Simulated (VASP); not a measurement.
All values below come from PBEsol GGA, VASP's PBE PAW potentials (set 64) (plane waves; VASP 6.6.1).

Input for VASP

### INCAR
```
# general
SYSTEM=SiC
PREC  =Accurate
ENCUT =620   # plane-wave cut-off (eV)
LREAL =.FALSE.   # projection in real space or not
LASPH =.TRUE.

# electronic loop
EDIFF =1E-6
NELM  =100   # most electronic steps
ALGO  =Normal   # blocked Davidson

# smearing
ISMEAR=0   # Gaussian
SIGMA =0.05   # width (eV)

# functional
GGA   =PS

# ions
IBRION=2
NSW   =40
ISIF  =3   # ions, shape and volume
EDIFFG=-0.02   # ionic stop

# output
LWAVE =.FALSE.
LCHARG=.FALSE.
```

### POSCAR
```
SiC
1
    0.0000000000     2.1800000000     2.1800000000
    2.1800000000     0.0000000000     2.1800000000
    2.1800000000     2.1800000000     0.0000000000
Si C
1 1
Direct
  0.0000000000   0.0000000000   0.0000000000
  0.2500000000   0.2500000000   0.2500000000
```

KPOINTS:
```
Automatic mesh
0
Gamma
10 10 10
0 0 0
```

POTCAR, in this order: Si C (PBE.64 set). Program: vasp_std.

Q: Predict the energy per atom (σ→0), band gap (on the k-mesh).

A: 
```yaml
energy per atom (σ→0): -7.958 eV/atom
band gap (on the k-mesh): 1.24 eV
```

**OSZICAR**
```
...
DAV:   6    -0.159999525875E+02    0.17095E+01   -0.70856E+00   840   0.150E+01    0.389E+00
DAV:   7    -0.159310481918E+02    0.68904E-01   -0.33354E-01  1104   0.405E+00    0.175E+00
DAV:   8    -0.159166640908E+02    0.14384E-01   -0.19425E-02   840   0.120E+00    0.155E-01
DAV:   9    -0.159166389853E+02    0.25105E-04   -0.77654E-04  1176   0.220E-01    0.102E-01
DAV:  10    -0.159166789307E+02   -0.39945E-04   -0.84758E-05   984   0.728E-02    0.214E-02
DAV:  11    -0.159166789309E+02   -0.16360E-09   -0.12689E-05  1008   0.223E-02    0.410E-03
DAV:  12    -0.159166790958E+02   -0.16487E-06   -0.50918E-07   504   0.571E-03
   1 F= -.15916679E+02 E0= -.15916679E+02  d E =-.159167E+02
```

The compound is SiC in the zinc blende structure. The relaxation met its stopping threshold at the first ionic step, so the cell kept its starting lattice constant of 4.36 Å.
